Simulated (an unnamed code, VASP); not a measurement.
# NaMoF3 in two plane-wave programs

One calculation is typed for both programs; each brings its own data sets. How far apart do they land? The cell is generated by rule, not measured, and may not be a known phase. The cell is taken from a series of runs on this material, whose earlier steps may have relaxed, scaled, displaced or heated it; both programs get it as it stands.

Program: the unnamed code. Level of theory: plane waves, with VASP 6.6.1 beside it; LDA. Results are calculated unless marked as measured.

The structure was built from a prototype and need not be the compound's stable phase.

## 1. Set-up

The structure is cubic, space group Pm-3m (No. 221). Conventional cell: a = 4.415 Å, b = 4.415 Å, c = 4.415 Å, α = 90.00°, β = 90.00°, γ = 90.00°. Nearest to Na lie 12 F at 3.12 Å. Nearest to Mo lie 6 F at 2.21 Å. F has 2 Mo at 2.21 Å nearest. Farther neighbours and most contacts between anions are not listed.

## 2. The unnamed code: relaxation of cell and atoms, LDA

The unnamed code runs on its default PAW (the set named soft_2) files.

The relaxed volume is the usual yardstick between codes: in a stiff, nearly cubic crystal its relative difference is about their pressure difference at one cell divided by the bulk modulus.

input.yaml

```yaml
crystal:
  lattice:
    - [4.4154, 0.0, 0.0]
    - [0.0, 4.4154, 0.0]
    - [0.0, 0.0, 4.4154]
  atoms:
    - { symbol: Na, position: [0.0, 0.0, 0.0] }
    - { symbol: Mo, position: [0.5, 0.5, 0.5] }
    - { symbol: F, position: [0.5, 0.5, 0.0] }
    - { symbol: F, position: [0.5, 0.0, 0.5] }
    - { symbol: F, position: [0.0, 0.5, 0.5] }
kpoints:
  mp_grid: { grid: [6, 6, 6] }
hamiltonian:
  xc: lda
scf:
  occupations: { method: fermi_dirac, width: 0.02 }
relax:
  f_tol: 0.01
  max_steps: 80
  cell: {}
output:
  write_density: true
  write_potential: true
  elf: true
  volumetric_format: npy
```

Started as:

```bash
> dft run input.yaml --threads 4 --pin off --max-ram 9216MiB --backend cpu --events-out ev --progress --plain --runs-dir out
```

Numbers of over 12 decimals in the logs are rounded to 6 here.

What it wrote:

```text
Engine: dft, x86_64-unknown-linux-gnu
Pseudopotentials: kind: paw
Pseudopotential: Na, paw, valence charge 9, recommended cutoff 420 eV (normal), Na.paw
Pseudopotential: Mo, paw, valence charge 14, recommended cutoff 420 eV (normal), Mo.paw
Pseudopotential: F, paw, valence charge 7, recommended cutoff 420 eV (normal), F.paw
Functional definition: SPW92
  exchange = slater_x
  correlation = pw_c
Crystal: 5 atoms, lattice volume = 86.082 Å³
Basis set: ecut = 420 eV, 1743 PW (Γ)
Bands: 27, of which v1, the nominal top of the filled ones, is band 22 counted from 1 (21 counted from 0)
Symmetry: 48 space group operations
Space group: Pm-3m (ITA 221), of the structure as read, at distance tolerance 4.4e-5 Å
k-points: 20 of 216
Non-local potential: Na, projectors of the file, l = 0: 3, l = 1: 2, l = 2: 1
Non-local potential: Mo, projectors of the file, l = 0: 3, l = 1: 2, l = 2: 2, l = 3: 1
Non-local potential: F, projectors of the file, l = 0: 2, l = 1: 2, l = 2: 1
PAW form: soft (Blöchl's): semilocal exchange-correlation on the pseudo side does not see the compensation charge
PAW frozen core: Na, regenerated for the run's functional, and the local potential with it (the file was generated under x = pbe(κ = 0.804, μ = 0.219515), c = pbe(β = 0.066725))
PAW frozen core: Mo, regenerated for the run's functional, and the local potential with it (the file was generated under x = pbe(κ = 0.804, μ = 0.219515), c = pbe(β = 0.066725))
PAW frozen core: F, regenerated for the run's functional, and the local potential with it (the file was generated under x = pbe(κ = 0.804, μ = 0.219515), c = pbe(β = 0.066725))
PAW one-centre angular grid: Na, 110 points (default); XC on 64 Gauss nodes
PAW one-centre angular grid: Mo, 590 points (default); XC on 64 Gauss nodes
PAW one-centre angular grid: F, 110 points (default); XC on 64 Gauss nodes
Initial density: superposition of atomic densities (neutral atoms: chi_scale 0, normalization atom), corrected by the library's trained network
Initial wavefunctions: pseudopotential atomic-orbital guess
Functional: x = slater, c = lda
SCF iter   1: F=—  HF=-8689.681149 eV  |F-HF|=—  |Δ(HF+E_count)|=         —  Δρ=1.77e-2  dr2=1.89e-1  ethr=1.77e-3  ⟨swp⟩=5.8  Hψ=2092  notcnv=0
preconditioner: auto → LDOS  [insulator: Δε(μ)=0.094 eV  Ē_g=14.349 eV  σ=0.020 eV  W_gap=0.82  n_scr=18 (ndim 8)  ℏωp=23.3 eV  f_vac=0.234  D(μ)=2.49/eV (n_scr^D=18)  ε∞_Penn≈3.6  β→1.0]
SCF iter   2: F=—  HF=-8689.660159 eV  |F-HF|=—  |Δ(HF+E_count)|=   2.10e-2  Δρ=1.39e-2  dr2=9.06e-2  ethr=4.30e-4  ⟨swp⟩=2.2  Hψ=1163  notcnv=0
SCF iter   3: F=—  HF=-8689.632420 eV  |F-HF|=—  |Δ(HF+E_count)|=   2.77e-2  Δρ=1.49e-3  dr2=2.02e-3  ethr=2.06e-4  ⟨swp⟩=2.0  Hψ=919  notcnv=0
SCF iter   4: F=—  HF=-8689.631946 eV  |F-HF|=—  |Δ(HF+E_count)|=   4.75e-4  Δρ=4.17e-4  dr2=2.10e-4  ethr=4.59e-6  ⟨swp⟩=2.4  Hψ=803  notcnv=0
SCF iter   5: F=—  HF=-8689.631884 eV  |F-HF|=—  |Δ(HF+E_count)|=   6.16e-5  Δρ=1.17e-4  dr2=8.06e-6  ethr=4.77e-7  ⟨swp⟩=2.1  Hψ=695  notcnv=0
SCF iter   6: F=—  HF=-8689.631887 eV  |F-HF|=—  |Δ(HF+E_count)|=   3.08e-6  Δρ=6.00e-5  dr2=1.60e-6  ethr=1.83e-8  ⟨swp⟩=2.1  Hψ=930  notcnv=0
SCF iter   7: F=-8689.631886 eV  HF=-8689.631886 eV  |F-HF|=8.77e-10  |Δ(HF+E_count)|=   9.08e-7  Δρ=6.17e-6  dr2=2.29e-8  ethr=2.27e-10  ⟨swp⟩=6.2  Hψ=3506  notcnv=0
SCF 1 converged in 7 iterations: F = -8689.631886 eV  dr2 = 2.29e-8
  greatest PAW one-centre occupation: 0.999 electrons in one spin orbital (limit 2), on the Na atom at site 0 (counted from 0), in its partial waves of l = 0
relax step   1: F+E_penalty+E_count = -8689.63188614 eV  Δ(F+E_penalty+E_count) = +0.000e0 eV  max|allowed force component| = 3.560e-29 eV/Å  Δτ_max = 0.0000 Å  P = -13.664 GPa  Ω = 86.082 Å³  (7 SCF iters, dr2 threshold 1.00e-7 eV, accepted)
[...]
relax step   6: F+E_penalty+E_count = -8690.53442886 eV  Δ(F+E_penalty+E_count) = +2.289e-2 eV  max|allowed force component| = 1.677e-28 eV/Å  Δτ_max = 0.0000 Å  P = -0.761 GPa  Ω = 69.452 Å³  stress off target by 7.61e-1 GPa  SCF on the basis re-selected at this cell (its energy is not comparable with the rows above)  (8 SCF iters)
[...]
relax step   7: F+E_penalty+E_count = -8690.53783620 eV  Δ(F+E_penalty+E_count) = -3.407e-3 eV  max|allowed force component| = 1.308e-29 eV/Å  Δτ_max = 0.0000 Å  P = +0.030 GPa  Ω = 68.949 Å³  energy of the carried Pulay correction = +2.254e-3 eV  (4 SCF iters, dr2 threshold 5.00e-7 eV, accepted)
[...]
relax step   8: F+E_penalty+E_count = -8690.53587402 eV  Δ(F+E_penalty+E_count) = +1.962e-3 eV  max|allowed force component| = 7.659e-30 eV/Å  Δτ_max = 0.0000 Å  P = -0.016 GPa  Ω = 68.949 Å³  stress off target by 1.58e-2 GPa  SCF on the basis re-selected at this cell (its energy is not comparable with the rows above)  (6 SCF iters)
basis re-selected at this cell: Δ(F+E_penalty+E_count) = +1.962e-3 eV, ΔP = -0.046 GPa vs the last step (what re-selecting the basis moved, of the pressure what is left beyond the Pulay correction that the steps carried, after the strain that the cell walked since its last selection, with what the two solves' SCF thresholds leave and, on support functions, any second-order correction that the steps lacked; it is no m [...]
SCF converged after 6 iterations
Free energy (F): -8690.535874 eV
Harris-Foulkes:  -8690.535874 eV  (|F-HF|=2.55e-11)
Internal energy: -8690.531227 eV  (E = F + TS)
E sigma→0 (E₀):  -8690.533550 eV
Entropy (-TS):   -0.004647 eV (-0.929 meV/atom)
Fermi energy:    9.324514 eV
--- Per-component energies (eV) ---
  E_band       = -505.175603
  E_kinetic    = 1180.518801
  E_local      = -4315.665089  (includes V_loc(G=0)·N_el)
  E_nonlocal   = 495.980759
  E_hartree    = 1551.131254
  E_xc         = -452.103635
  E_vxc        = -578.028195  (∫ρ·V_xc dr)
  E_paw        = -3897.886095  (= ΣΔE_a)
  E_vpaw       = -390.250791  (= ΣTr[D̂ρ^β])
  E_aug_tail   = 0.006231  (compensation charges beyond the density's cutoff)
  E_ewald      = -3253.466915
  E_core_change = 0.953461  (= ΣΔE_core)
  E_smearing   = -0.004647  (= −TS)
  E_closure    = 0.000000  (closes the sum)
  Σ components = -8690.535874   (vs F -8690.535874, Δ=0.00e0)
--- Forces (eV/Å), atoms counted from 1 ---
  atom   1  Na     0.00000000    -0.00000000    -0.00000000
  atom   2  Mo    -0.00000000    -0.00000000     0.00000000
  atom   3  F      0.00000000    -0.00000000     0.00000000
  atom   4  F     -0.00000000     0.00000000    -0.00000000
  atom   5  F      0.00000000    -0.00000000    -0.00000000
  max |Σ_I F_I| component: 1.16e-29 eV/Å
--- Stress (GPa, compression-positive) ---
       -0.015802       0.000000       0.000000
        0.000000      -0.015802       0.000000
        0.000000       0.000000      -0.015802
  P = ⅓ Tr σ = -0.0158 GPa (-0.158 kbar)
--- Band table (eV; the first three rows and the last of 20) ---
  k-point 0: bands = [... 18 lower, 1.7108, 1.7108, 8.1468, 8.1468, 8.1468, 8.1706, 10.2676, 10.2676, ... 1 higher]
  k-point 1: bands = [... 18 lower, 1.7064, 1.7064, 8.1644, 8.4238, 8.4238, 8.5622, 10.2844, 10.8162, ... 1 higher]
  k-point 2: bands = [... 18 lower, 1.7087, 1.7087, 8.1999, 8.9751, 8.9751, 9.5194, 10.3159, 11.5000, ... 1 higher]
  k-point 19: bands = [... 18 lower, 2.2714, 2.2714, 10.1704, 10.1704, 10.1704, 12.2226, 13.8327, 13.8327, ... 1 higher]
--- Relaxed structure (6 steps of the walk, 6 accepted, 2 SCFs on fresh bases) ---
  F+E_penalty+E_count = -8690.53587402 eV   max|allowed force component| = 7.659e-30 eV/Å   (the final SCF, on the basis selected at the relaxed cell)
  cell:  # Å, volume = 68.9489 Å³
    - [4.100554, 0, 0]
    - [0, 4.100554, 0.0]
    - [0, 0.0, 4.100554]
  atoms:
    - { symbol: Na, position: [0, 0, 0] }
    - { symbol: Mo, position: [0.5, 0.5, 0.5] }
    - { symbol: F, position: [0.5, 0.5, 0] }
    - { symbol: F, position: [0.5, 0, 0.5] }
    - { symbol: F, position: [0, 0.5, 0.5] }
```

The job ended after 4 s (4 threads of Intel Xeon Platinum 8559C (Emerald Rapids), shared host; peak memory 0.45 GiB).

## 3. VASP: relaxation of cell and atoms, LDA

The same cell, functional (in two slightly different forms), mesh and smearing now go to VASP, with its own data sets.

Lines of VASP's logs that name or quote its potential files are left out.

INCAR

```
SYSTEM = NaMoF3
PREC = Accurate
ENCUT = 600
EDIFF = 1E-7
ISMEAR = -1
SIGMA = 0.02
LREAL = .FALSE.
LASPH = .TRUE.
NELM = 100
ALGO = Normal
ISIF = 3
LWAVE = .FALSE.
LCHARG = .FALSE.
GGA = CA
IBRION = 2
NSW = 100
EDIFFG = -0.01
```

POSCAR

```
NaMoF3
1.0
    4.4154000000      0.0000000000      0.0000000000
    0.0000000000      4.4154000000      0.0000000000
    0.0000000000      0.0000000000      4.4154000000
Na Mo F
1 1 3
Direct
    0.0000000000      0.0000000000      0.0000000000
    0.5000000000      0.5000000000      0.5000000000
    0.5000000000      0.5000000000      0.0000000000
    0.5000000000      0.0000000000      0.5000000000
    0.0000000000      0.5000000000      0.5000000000
```

KPOINTS

```
Automatic mesh
0
G
  6 6 6
  0 0 0
```

Potentials, in the order of the species: Na_pv, Mo_sv and F (LDA family, release 64).

Started as:

```bash
> mpirun -np 1 vasp_std > vasp.out
```

What it wrote:

```text
[banner, memory and clock lines left out]
POSCAR found type information on POSCAR NaMoF
 POSCAR found :  3 types and       5 ions
 LDA part: xc-table for (Slater(with rela. corr.)+CA(PZ))
 , standard interpolation
 POSCAR, INCAR and KPOINTS ok, starting setup
 FFT: planning ... GRIDC
 FFT: planning ... GRID_SOFT
 FFT: planning ... GRID
 WAVECAR not read
 entering main loop
N       E                     dE             d eps       ncg     rms          rms(c)
DAV:   1     0.525347725066E+03    0.52535E+03   -0.26010E+04  1048   0.194E+03
DAV:   2     0.139448917866E+02   -0.51140E+03   -0.50254E+03  1131   0.515E+02
DAV:   3    -0.293355674799E+02   -0.43280E+02   -0.42773E+02  1193   0.156E+02
DAV:   4    -0.304149462662E+02   -0.10794E+01   -0.10115E+01  1121   0.246E+01
DAV:   5    -0.304586014460E+02   -0.43655E-01   -0.42105E-01  1251   0.387E+00    0.153E+01
DAV:   6    -0.283287751432E+02    0.21298E+01   -0.17441E+01  1194   0.247E+01    0.891E+00
DAV:   7    -0.280527777687E+02    0.27600E+00   -0.14167E+00  1169   0.930E+00    0.637E+00
DAV:   8    -0.279779494104E+02    0.74828E-01   -0.11030E-01  1287   0.649E+00    0.623E-01
DAV:   9    -0.279776094314E+02    0.33998E-03   -0.12911E-02  1152   0.846E-01    0.238E-01
DAV:  10    -0.279773440925E+02    0.26534E-03   -0.13477E-03  1205   0.308E-01    0.136E-01
DAV:  11    -0.279772503890E+02    0.93703E-04   -0.19008E-04  1283   0.130E-01    0.211E-02
DAV:  12    -0.279772496286E+02    0.76041E-06   -0.15960E-05  1294   0.317E-02    0.523E-03
DAV:  13    -0.279772494709E+02    0.15775E-06   -0.10960E-06  1175   0.102E-02    0.187E-03
DAV:  14    -0.279772494674E+02    0.34697E-08   -0.70552E-08   583   0.245E-03
   1 F= -.27977249E+02 E0= -.27974741E+02  d E =-.279772E+02
       N       E                     dE             d eps       ncg     rms          rms(c)
DAV:   1    -0.551515837550E+02   -0.27174E+02   -0.57619E+02  1057   0.220E+02    0.520E+01
DAV:   2    -0.299480146397E+02    0.25204E+02   -0.14233E+02  1130   0.812E+01    0.877E+00
DAV:   3    -0.292722787256E+02    0.67574E+00   -0.49416E+00  1188   0.165E+01    0.444E+00
DAV:   4    -0.289670078142E+02    0.30527E+00   -0.76063E-01  1122   0.870E+00    0.288E+00
DAV:   5    -0.288886853716E+02    0.78322E-01   -0.10939E-01  1258   0.393E+00    0.962E-01
DAV:   6    -0.288825976782E+02    0.60877E-02   -0.49196E-02  1217   0.196E+00    0.419E-01
DAV:   7    -0.288825581940E+02    0.39484E-04   -0.33811E-03  1268   0.640E-01    0.363E-01
DAV:   8    -0.288810375566E+02    0.15206E-02   -0.81378E-03  1281   0.781E-01    0.888E-02
DAV:   9    -0.288809435633E+02    0.93993E-04   -0.49075E-04  1068   0.189E-01    0.435E-02
DAV:  10    -0.288809340219E+02    0.95414E-05   -0.11129E-04  1283   0.917E-02    0.125E-02
DAV:  11    -0.288809328471E+02    0.11748E-05   -0.14376E-05  1320   0.371E-02    0.683E-03
DAV:  12    -0.288809323293E+02    0.51778E-06   -0.13433E-06  1111   0.101E-02    0.682E-04
DAV:  13    -0.288809323416E+02   -0.12330E-07   -0.30102E-08   599   0.186E-03
   2 F= -.28880932E+02 E0= -.28878612E+02  d E =-.903683E+00
[... lines that VASP prints between these steps are left out, but for these:]
 reached required accuracy - stopping structural energy minimisation
```

[end of part 1 of 2]

[Lines on the potential files, build, host, timing and source positions are cut from VASP's logs without a mark.]

[Logs are printed without paths, hosts, clocks, repeated set-up lines and the standing remarks that a program may print on its own settings, such as how far it seeks lower states.]

[Hosts, paths, dates, database ids (printed as entryN), source tags and the programs' standing remarks are cut or masked in the printed files.]

[VASP runs that did not converge can be left out without a line of their own.]
